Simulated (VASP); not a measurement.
Input for VASP

**INCAR**
```
SYSTEM = InSe
PREC = Accurate
ENCUT = 300
EDIFF = 1E-6
NELM = 100
ALGO = Normal
LREAL = .FALSE.
LASPH = .TRUE.
ISMEAR = 0
SIGMA = 0.01
GGA = PS
LMAXMIX = 4
LWAVE = .FALSE.
LCHARG = .FALSE.
ISIF = 2
LSORBIT = .TRUE.
LNONCOLLINEAR = .TRUE.
MAGMOM = 0.0 0.0 0.0 0.0 0.0 0.0 0.0 0.0 0.0 0.0 0.0 0.0
GGA_COMPAT = .FALSE.
LORBIT = 11
```

POSCAR:
```
InSe
5.8263950
  1.0000000000  -0.3526451605   0.0000000000
  1.0000000000   0.3526451605   0.0000000000
 -0.2957629889   0.0000000000   0.8189201041
In Se
2 2
direct
  0.1118000000   0.1118000000   0.9531600000
  0.8882000000   0.8882000000   0.0468400000
  0.3390700000   0.3390700000   0.3310400000
  0.6609300000   0.6609300000   0.6689600000
```

KPOINTS:
```
Automatic mesh
0
Gamma
5 5 4
0 0 0
```

POTCAR, in this order: In_d Se (PBE.64 set). Program: vasp_ncl.

### Question
Write an equivalent input for Quantum ESPRESSO's pw.x.

### Answer
One equivalent input (not run):
```
&CONTROL
  calculation = 'scf'
  pseudo_dir = './pseudo'
  outdir = './out'
  tprnfor = .true.
  tstress = .true.
/
&SYSTEM
  ibrav = 0
  nat = 4
  ntyp = 2
  ecutwfc = 86
  occupations = 'smearing'
  smearing = 'gaussian'
  degauss = 0.000735
  input_dft = 'pbesol'
  noncolin = .true.
  lspinorb = .true.
/
&ELECTRONS
  conv_thr = 7.3e-08
  electron_maxstep = 100
/
ATOMIC_SPECIES
  In 114.818 In.upf
  Se 78.971 Se.upf
CELL_PARAMETERS angstrom
     5.8263950   -2.0546500    0.0000000
     5.8263950    2.0546500    0.0000000
    -1.7232320    0.0000000    4.7713520
ATOMIC_POSITIONS crystal
  In   0.1118000  0.1118000  0.9531600
  In   0.8882000  0.8882000  0.0468400
  Se   0.3390700  0.3390700  0.3310400
  Se   0.6609300  0.6609300  0.6689600
K_POINTS automatic
  5 5 4 0 0 0
```
The two are equivalent in intent, not identical: the potentials are each code's own (VASP's PAW set, PseudoDojo norm-conserving files, fully relativistic, in pw.x), so ENCUT and ecutwfc are chosen apart and not converted; conv_thr bounds pw.x's estimated SCF error, while EDIFF bounds the energy change between steps.

The structure comes from a computed database's InSe entry; how it stands against other phases isn't given here. The cell was not relaxed at this level. The run is one of a series of settings (GGA_COMPAT = .FALSE., LNONCOLLINEAR = .TRUE., LSORBIT = .TRUE., MAGMOM = 0.0 0.0 0.0 0.0 0.0 0.0 0.0 0.0 0.0 0.0 0.0 0.0, program vasp_ncl against the base run), some of them coarse on purpose.
